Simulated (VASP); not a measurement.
Method: PBEsol GGA, VASP's PBE PAW potentials (set 64) (plane waves; VASP).

The input files of a VASP run:

### INCAR
```
SYSTEM  =  VBr2
PREC  =  Accurate; ENCUT  =  300; LREAL  =  .FALSE.
LASPH  =  .TRUE.
EDIFF  =  1E-6; NELM  =  100; ALGO  =  Normal
LMAXMIX  =  4
ISMEAR  =  -1; SIGMA  =  0.02
GGA  =  PS
ISPIN  =  2
ISIF  =  2
LWAVE  =  .FALSE.; LCHARG  =  .FALSE.; LORBIT  =  11
```

**KPOINTS**
```
Regular mesh
0
Gamma
  1 1 1
0 0 0
```

### POSCAR
```
VBr2
1
    3.8480310000     0.0000000000     0.0000000000
   -1.9240150000     3.3324920000     0.0000000000
    0.0000000000     0.0000000000     6.4538920000
V Br
1 2
Direct
  0.0000000000   0.0000000000   0.0000000000
  0.3333330000   0.6666670000   0.2286000000
  0.6666670000   0.3333330000   0.7714000000
```

POTCAR, in this order: V_sv Br (PBE.64 set). Program: vasp_std. The INCAR's line for the spin-polarised start is left out here.

Output

### OUTCAR
```
 ion  position               nearest neighbor table
   1  0.000  0.000  0.000-   2 2.67   3 2.67   2 2.67   3 2.67   3 2.67   2 2.67
   2  0.333  0.667  0.229-   1 2.67   1 2.67   1 2.67
   3  0.667  0.333  0.771-   1 2.67   1 2.67   1 2.67
  LATTYP: Found a hexagonal cell.
 ALAT       =     3.8480310000
 C/A-ratio  =     1.6771933490
 Subroutine PRICEL returns:
 Original cell was already a primitive cell.
 Subroutine GETGRP returns: Found 12 space group operations
The static configuration has the point symmetry D_3d.
The dynamic configuration has the point symmetry D_3d.
The overall configuration has the point symmetry D_3d.
 Subroutine INISYM returns: Found 12 space group operations
 Subroutine IBZKPT returns following result:
 Found      1 irreducible k-points:

 Following reciprocal coordinates:
            Coordinates               Weight
  0.000000  0.000000  0.000000      1.000000
   k-points           NKPTS =      1   k-points in BZ     NKDIM =      1   number of bands    NBANDS=     18
   number of dos      NEDOS =    301   number of ions     NIONS =      3
   total plane-waves  NPLWV =  20736
   dimension x,y,z NGX =    24 NGY =   24 NGZ =   36
   dimension x,y,z NGXF=    48 NGYF=   48 NGZF=   72
...
```

OSZICAR:
```
       N       E                     dE             d eps       ncg     rms          rms(c)
DAV:   1     0.155044794644E+03    0.15504E+03   -0.10041E+04    88   0.910E+02
DAV:   2     0.409202207379E+01   -0.15095E+03   -0.14680E+03    88   0.279E+02
DAV:   3    -0.967653222582E+01   -0.13769E+02   -0.13485E+02    90   0.639E+01
DAV:   4    -0.987729391384E+01   -0.20076E+00   -0.20014E+00    80   0.740E+00
DAV:   5    -0.987974503969E+01   -0.24511E-02   -0.24507E-02    92   0.974E-01    0.118E+01
DAV:   6    -0.949205870061E+01    0.38769E+00   -0.78731E+00    74   0.225E+01    0.587E+00
DAV:   7    -0.946424465622E+01    0.27814E-01   -0.10832E+00    74   0.110E+01    0.355E+00
DAV:   8    -0.949389572122E+01   -0.29651E-01   -0.14999E-01    76   0.275E+00    0.162E+00
DAV:   9    -0.950690249909E+01   -0.13007E-01   -0.43692E-02    80   0.157E+00    0.520E-01
DAV:  10    -0.951014922668E+01   -0.32467E-02   -0.23095E-03    72   0.385E-01    0.225E-01
DAV:  11    -0.951143303062E+01   -0.12838E-02   -0.17644E-03    74   0.266E-01    0.725E-02
DAV:  12    -0.951163517857E+01   -0.20215E-03   -0.20521E-04    82   0.963E-02    0.567E-02
DAV:  13    -0.951168237526E+01   -0.47197E-04   -0.10724E-05    74   0.223E-02    0.345E-02
DAV:  14    -0.951174024283E+01   -0.57868E-04   -0.46500E-05    72   0.396E-02    0.963E-03
DAV:  15    -0.951174479913E+01   -0.45563E-05   -0.46798E-06    92   0.136E-02    0.418E-03
DAV:  16    -0.951174515317E+01   -0.35404E-06   -0.12136E-07    40   0.241E-03
   1 F= -.95117452E+01 E0= -.95117452E+01  d E =-.371653E-12  mag=     3.0001
```

**OUTCAR**
```
------------------------ aborting loop because EDIFF is reached ----------------------------------------
  FORCE on cell =-STRESS in cart. coord.  units (eV):
  Direction    XX          YY          ZZ          XY          YZ          ZX
  --------------------------------------------------------------------------------------
  Total       10.1476792     10.1476755     -1.4672118      0.0000015      0.0000000      0.0000000
  in kB      196.4481489    196.4480781    -28.4036409      0.0000295      0.0000000      0.0000000
  external PRESSURE =     121.4975287 kB  Pullay stress =       0.0000000 kB
  volume of cell :       82.76
      direct lattice vectors                 reciprocal lattice vectors
     3.848031000  0.000000000  0.000000000     0.259873166  0.150037831  0.000000000
    -1.924015000  3.332492000  0.000000000     0.000000000  0.300075739  0.000000000
     0.000000000  0.000000000  6.453892000     0.000000000  0.000000000  0.154945264
 POSITION                                       TOTAL-FORCE (eV/Angst)
 -----------------------------------------------------------------------------------
      0.00000      0.00000      0.00000         0.000000      0.000000     -0.000000
     -0.00000      2.22166      1.47536         0.000000      0.000000     -2.114913
      1.92402      1.11083      4.97853        -0.000000      0.000000      2.114913
 -----------------------------------------------------------------------------------
    total drift:                               -0.000000     -0.000000      0.000000
  FREE ENERGIE OF THE ION-ELECTRON SYSTEM (eV)
  ---------------------------------------------------
  free  energy   TOTEN  =        -9.5117451532 eV

  energy  without entropy=       -9.5117451532  energy(sigma->0) =       -9.51174515

 total charge

# of ion       s       p       d       tot
------------------------------------------
    1        2.146   6.018   3.207  11.370
    2        1.535   3.456   0.026   5.017
    3        1.535   3.456   0.026   5.017
--------------------------------------------------
tot          5.215  12.929   3.259  21.404

 magnetization (x)

# of ion       s       p       d       tot
------------------------------------------
    1        0.037   0.009   2.596   2.643
    2       -0.004  -0.070   0.019  -0.055
    3       -0.004  -0.070   0.019  -0.055
--------------------------------------------------
tot          0.029  -0.130   2.633   2.532
```
(Selected blocks of OUTCAR.)

At this cut-off the stress carries a Pulay error, which pulls relaxed volumes low. The run has a spin-polarised start. Other spin orders were not tried in this run.

The structure comes from a computed database's VBr2 entry (P-3m1); how it stands against other phases isn't given here. The cell was not relaxed at this level. The k-mesh is coarse (spacing up to 1.89 per Å, 2π included), so the numbers may not be converged in it. The run is one of a series of settings (KPOINTS 1×1×1 Γ-centred mesh against the base run), some of them coarse on purpose.
